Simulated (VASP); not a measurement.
Calculation: G0W0 on PBE orbitals, VASP's PBE PAW potentials (set 64) (plane waves; VASP).

The input files of a VASP run:

### INCAR
```
SYSTEM = SnS2
PREC = Normal
ENCUT = 500
ALGO = EVGW0
LREAL = .FALSE.
LASPH = .TRUE.
ISMEAR = 0
SIGMA = 0.01
GGA = PE
LWAVE = .TRUE.
LCHARG = .FALSE.
NBANDS = 192
ENCUTGW = 180
NELMGW = 1
NOMEGA = 64
NBANDSGW = 23
LSPECTRALGW = .TRUE.
```

File KPOINTS:
```
Automatic mesh
0
gamma
 4 4 4
0 0 0
```

File POSCAR:
```
SnS2
1
    1.8250000000    -3.1609930000     0.0000000000
    1.8250000000     3.1609930000     0.0000000000
    0.0000000000     0.0000000000     5.9000000000
Sn S
1 2
Direct
  0.0000000000   0.0000000000   0.0000000000
  0.3333330000   0.6666670000   0.2500000000
  0.6666670000   0.3333330000   0.7500000000
```

POTCAR, in this order: Sn_d_GW S_GW (PBE.64 set). Program: vasp_std. Read from the step before: W*.

Output

File OSZICAR:
```
energies w=
    0.000    0.000    0.548    0.000    1.095    0.000    1.640    0.000
    2.181    0.000    2.717    0.000    3.248    0.000    3.773    0.000
    4.291    0.000    4.803    0.000    5.307    0.000    5.805    0.000
    6.296    0.000    6.780    0.000    7.258    0.000    7.730    0.000
    8.198    0.000    8.661    0.000    9.121    0.000    9.578    0.000
   10.033    0.000   10.488    0.000   10.942    0.000   11.398    0.000
   11.856    0.000   12.318    0.000   12.784    0.000   13.257    0.000
   13.737    0.000   14.225    0.000   14.725    0.000   15.237    0.000
   15.763    0.000   16.307    0.000   16.869    0.000   17.453    0.000
   18.062    0.000   18.699    0.000   19.369    0.000   20.076    0.000
   20.824    0.000   21.621    0.000   22.474    0.000   23.389    0.000
   24.379    0.000   25.454    0.000   26.629    0.000   27.921    0.000
   29.352    0.000   30.949    0.000   32.745    0.000   34.784    0.000
   37.120    0.000   39.828    0.000   43.006    0.000   46.791    0.000
   51.377    0.000   57.045    0.000   64.230    0.000   73.625    0.000
   86.420    0.000  104.843    0.000  133.591    0.000  184.603    0.000
NQ=   1    0.0000    0.0000    0.0000,
 performed        412000 updates of chi_q(r,r)
NQ=   2    0.2500    0.0000    0.0000,
 performed       1222000 updates of chi_q(r,r)
NQ=   3    0.5000    0.0000    0.0000,
 performed       1811000 updates of chi_q(r,r)
NQ=   4    0.2500    0.2500    0.0000,
 performed       2621000 updates of chi_q(r,r)
NQ=   5    0.0000    0.0000    0.2500,
 performed       3113000 updates of chi_q(r,r)
NQ=   6    0.2500    0.0000    0.2500,
 performed       3923000 updates of chi_q(r,r)
NQ=   7    0.0000    0.2500    0.2500,
 performed       4733000 updates of chi_q(r,r)
NQ=   8    0.5000    0.0000    0.2500,
 performed       5543000 updates of chi_q(r,r)
NQ=   9    0.2500    0.2500    0.2500,
 performed       6406000 updates of chi_q(r,r)
NQ=  10    0.0000    0.0000    0.5000,
 performed       6818000 updates of chi_q(r,r)
NQ=  11    0.2500    0.0000    0.5000,
 performed       7628000 updates of chi_q(r,r)
NQ=  12    0.5000    0.0000    0.5000,
 performed       8217000 updates of chi_q(r,r)
NQ=  13    0.2500    0.2500    0.5000,
 performed       9027000 updates of chi_q(r,r)
 resolving degeneracies of screened two electron integrals
```

**OUTCAR**
```


 k-point   1 :       0.0000    0.0000    0.0000
  band No.  KS-energies  QP-energies   sigma(KS)   V_xc(KS)     V^pw_x(r,r')   Z            occupation Imag(sigma)

      1     -17.2295     -19.8744     -21.1441     -17.4744     -27.1586       0.7207       2.0000       0.2576
      2     -17.2295     -19.8744     -21.1441     -17.4744     -27.1586       0.7207       2.0000       0.2576
      3     -17.1912     -19.7921     -21.0925     -17.4438     -27.0116       0.7128       2.0000       0.1857
      4     -17.1629     -19.8113     -21.1588     -17.4966     -27.0875       0.7232       2.0000       0.1964
      5     -17.1629     -19.8113     -21.1588     -17.4966     -27.0875       0.7232       2.0000       0.1964
      6     -10.0370     -10.2746     -13.0027     -12.6173     -20.7600       0.6166       2.0000       1.4432
      7      -7.9912      -8.2521     -13.9336     -13.5119     -21.1733       0.6189       2.0000       1.0528
      8      -1.8879      -2.6117     -12.8490     -11.8456     -16.4954       0.7214       2.0000       0.5234
      9       3.1235       2.5520     -14.0759     -13.2973     -16.0344       0.7338       2.0000       0.0806
     10       3.1235       2.5520     -14.0759     -13.2973     -16.0344       0.7338       2.0000       0.0806
     11       3.3992       2.8754     -14.1054     -13.3832     -15.9437       0.7253       2.0000       0.0787
     12       3.3992       2.8754     -14.1054     -13.3832     -15.9437       0.7253       2.0000       0.0787
     13       3.7459       3.1778     -14.2314     -13.4556     -16.0765       0.7323       2.0000       0.0723
     14       5.6651       5.9717     -11.8036     -12.1992      -8.2705       0.7750       0.0000      -0.0523
     15       7.4026       7.6888     -10.0295     -10.3946      -5.8796       0.7838       0.0000      -0.0736
     16       9.1677       9.6171     -10.8598     -11.4461      -6.2766       0.7665       0.0000      -0.1304
     17       9.1677       9.6171     -10.8598     -11.4461      -6.2766       0.7665       0.0000      -0.1304
     18      12.6245      12.9630      -9.7234     -10.1596      -4.8704       0.7761       0.0000      -0.1809
     19      13.2252      13.6439     -10.2328     -10.7782      -5.1571       0.7677       0.0000      -0.2191
     20      13.2252      13.6439     -10.2328     -10.7782      -5.1571       0.7677       0.0000      -0.2191
     21      14.3472      14.4544      -9.5477      -9.6890      -4.1294       0.7591       0.0000      -0.3303
     22      14.8837      15.2997     -10.3169     -10.8642      -4.9620       0.7601       0.0000      -0.3594
     23      14.8837      15.2997     -10.3169     -10.8642      -4.9620       0.7601       0.0000      -0.3594

 k-point   2 :       0.2500    0.0000    0.0000
  band No.  KS-energies  QP-energies   sigma(KS)   V_xc(KS)     V^pw_x(r,r')   Z            occupation Imag(sigma)

      1     -17.2661     -19.8992     -21.0757     -17.4404     -27.1639       0.7243       2.0000       0.2992
      2     -17.2039     -19.8923     -21.1891     -17.5076     -27.2217       0.7302       2.0000       0.2758
      3     -17.1855     -19.8035     -21.1100     -17.4624     -27.0394       0.7177       2.0000       0.1933
      4     -17.1616     -19.7784     -21.1291     -17.4759     -27.0402       0.7163       2.0000       0.1850
      5     -17.1549     -19.8020     -21.1454     -17.4930     -27.0537       0.7247       2.0000       0.1817
      6      -9.3614      -9.6133     -13.2372     -12.8237     -20.7659       0.6092       2.0000       1.2636
      7      -7.5872      -7.8814     -14.2335     -13.7670     -21.2936       0.6307       2.0000       1.0083
      8      -1.9583      -2.6298     -13.2413     -12.3111     -16.6023       0.7219       2.0000       0.4281
      9       0.3196      -0.3366     -12.6282     -11.7352     -15.5073       0.7348       2.0000       0.3038
     10       1.5947       0.9971     -13.0786     -12.2426     -15.4460       0.7149       2.0000       0.1583
     11       1.9118       1.3267     -13.4990     -12.6830     -15.8098       0.7171       2.0000       0.1280
     12       3.5648       2.9845     -14.0354     -13.2406     -15.9472       0.7301       2.0000       0.0766
     13       3.6109       3.0788     -14.2189     -13.4919     -15.9744       0.7320       2.0000       0.0719
     14       6.3374       6.7145     -11.9000     -12.3986      -8.1909       0.7562       0.0000      -0.0695
     15       8.4254       8.7526     -10.5598     -10.9819      -6.2751       0.7752       0.0000      -0.0919
     16       9.8905      10.3706     -11.0905     -11.7235      -6.3797       0.7585       0.0000      -0.1570
     17      10.0266      10.4066     -10.8215     -11.3219      -6.1954       0.7594       0.0000      -0.1464
     18      10.9189      11.2426      -9.9480     -10.3715      -5.2283       0.7643       0.0000      -0.1428
     19      12.5045      12.7136      -9.2404      -9.5106      -4.3986       0.7737       0.0000      -0.1764
     20      13.9325      14.3522      -9.9139     -10.4583      -4.7094       0.7710       0.0000      -0.2537
     21      14.0368      14.2193      -9.3303      -9.5677      -4.2376       0.7687       0.0000      -0.2609
     22      14.5713      14.9855      -9.9772     -10.5169      -4.6608       0.7675       0.0000      -0.2928
     23      15.4650      15.8821     -10.2700     -10.8203      -4.7516       0.7579       0.0000      -0.3684

 k-point   3 :       0.5000    0.0000    0.0000
  band No.  KS-energies  QP-energies   sigma(KS)   V_xc(KS)     V^pw_x(r,r')   Z            occupation Imag(sigma)

      1     -17.3078     -19.8946     -20.9954     -17.3980     -27.1495       0.7191       2.0000       0.3334
      2     -17.2014     -19.8138     -21.0840     -17.4420     -27.0135       0.7173       2.0000       0.1923
      3     -17.1974     -19.8881     -21.1877     -17.5067     -27.2146       0.7310       2.0000       0.2752
      4     -17.1334     -19.7647     -21.1587     -17.5027     -27.0661       0.7197       2.0000       0.1839
      5     -17.1275     -19.7715     -21.1776     -17.5243     -27.0906       0.7237       2.0000       0.1843
      6      -8.1261      -8.3914     -13.8840     -13.4595     -21.1298       0.6249       2.0000       1.0850
      7      -7.4713      -7.8342     -14.3372     -13.7806     -21.1707       0.6520       2.0000       0.9875
      8      -3.0907      -3.8330     -13.1194     -12.1009     -16.6763       0.7289       2.0000       0.4679
      9      -0.6012      -1.3008     -12.5993     -11.6580     -15.7059       0.7433       2.0000       0.3946
     10       1.0308       0.3996     -12.8058     -11.9168     -15.6702       0.7101       2.0000       0.2340
     11       1.2271       0.6296     -13.2657     -12.4305     -15.8211       0.7154       2.0000       0.1764
     12       2.7282       2.1429     -13.0530     -12.2398     -15.0750       0.7198       2.0000       0.1018
     13       3.4652       2.9180     -14.1378     -13.3874     -15.9432       0.7291       2.0000       0.0752
     14       5.4531       5.7309     -11.7140     -12.0788      -8.3976       0.7614       0.0000      -0.0541
     15       8.2128       8.5135     -10.1021     -10.4881      -5.8703       0.7790       0.0000      -0.0889
     16       9.6833       9.8831      -9.3311      -9.5875      -5.0741       0.7792       0.0000      -0.0960
     17       9.8441      10.2999     -10.7894     -11.3859      -6.2047       0.7641       0.0000      -0.1520
     18      11.2832      11.7800     -11.6189     -12.2917      -6.4965       0.7385       0.0000      -0.2401
     19      14.1412      14.3198      -9.6996      -9.9337      -4.4160       0.7628       0.0000      -0.2949
     20      14.7040      15.0059      -9.5761      -9.9738      -4.3315       0.7592       0.0000      -0.2662
     21      16.9150      17.4760     -10.6611     -11.4131      -4.6108       0.7459       0.0000      -0.4754
     22      17.2779      17.5851     -10.5248     -10.9403      -4.1973       0.7393       0.0000      -0.6003
     23      17.4459      17.4360      -8.4155      -8.4031      -2.6696       0.7951       0.0000      -0.5338

 k-point   4 :       0.2500    0.2500    0.0000
  band No.  KS-energies  QP-energies   sigma(KS)   V_xc(KS)     V^pw_x(r,r')   Z            occupation Imag(sigma)

      1     -17.2751     -19.8851     -21.0491     -17.4326     -27.1804       0.7217       2.0000       0.3219
      2     -17.2230     -19.8767     -21.1406     -17.4832     -27.2068       0.7256       2.0000       0.2897
      3     -17.1793     -19.8076     -21.1098     -17.4635     -27.0273       0.7208       2.0000       0.1865
      4     -17.1599     -19.7832     -21.1323     -17.4818     -27.0433       0.7186       2.0000       0.1839
      5     -17.1316     -19.7695     -21.1645     -17.5096     -27.0738       0.7217       2.0000       0.1843
      6      -8.2483      -8.5449     -13.8135     -13.3388     -20.9909       0.6249       2.0000       1.0873
      7      -7.3210      -7.6410     -14.4663     -13.9724     -21.4069       0.6478       2.0000       0.9859
      8      -2.9848      -3.7021     -13.0811     -12.0858     -16.5030       0.7208       2.0000       0.4270
      9      -0.1655      -0.8506     -12.6141     -11.6926     -15.5611       0.7435       2.0000       0.3413
     10       0.3549      -0.2816     -12.7792     -11.9091     -15.6976       0.7315       2.0000       0.3090
     11       1.4332       0.8267     -13.2325     -12.3878     -15.6336       0.7180       2.0000       0.1630
     12       2.0318       1.4318     -12.9093     -12.0695     -15.2037       0.7145       2.0000       0.1428
     13       3.0396       2.4431     -13.5605     -12.7333     -15.6410       0.7212       2.0000       0.0931
     14       6.0196       6.3661     -11.7564     -12.2154      -8.2997       0.7549       0.0000      -0.0592
     15      10.1850      10.6343     -11.1827     -11.7806      -6.4276       0.7515       0.0000      -0.1646
     16      10.3689      10.8220     -11.4851     -12.0910      -6.7176       0.7477       0.0000      -0.1589
     17      10.7549      11.1921     -11.0925     -11.6763      -6.1502       0.7488       0.0000      -0.1972
     18      11.0761      11.2767      -9.1149      -9.3733      -4.5230       0.7762       0.0000      -0.1304
     19      11.5909      11.9193     -10.0283     -10.4577      -5.1827       0.7648       0.0000      -0.1575
     20      14.0252      14.2575      -9.8778     -10.1812      -4.7844       0.7654       0.0000      -0.2729
     21      15.7827      16.2062      -9.9388     -10.4909      -4.3751       0.7671       0.0000      -0.3785
     22      16.1486      16.4351      -9.8244     -10.2029      -4.1005       0.7570       0.0000      -0.4081
     23      17.0170      17.3979     -10.1608     -10.6577      -4.2555       0.7666       0.0000      -0.5415

...
```
(Selected blocks of OUTCAR.)

The mesh is coarse and the basis finite, so the quasiparticle values are not converged.

The compound is SnS2 in the 1T layered structure. The cell was not relaxed at this level. The k-mesh is coarse (spacing up to 0.50 per Å, 2π included), so the numbers may not be converged in it.
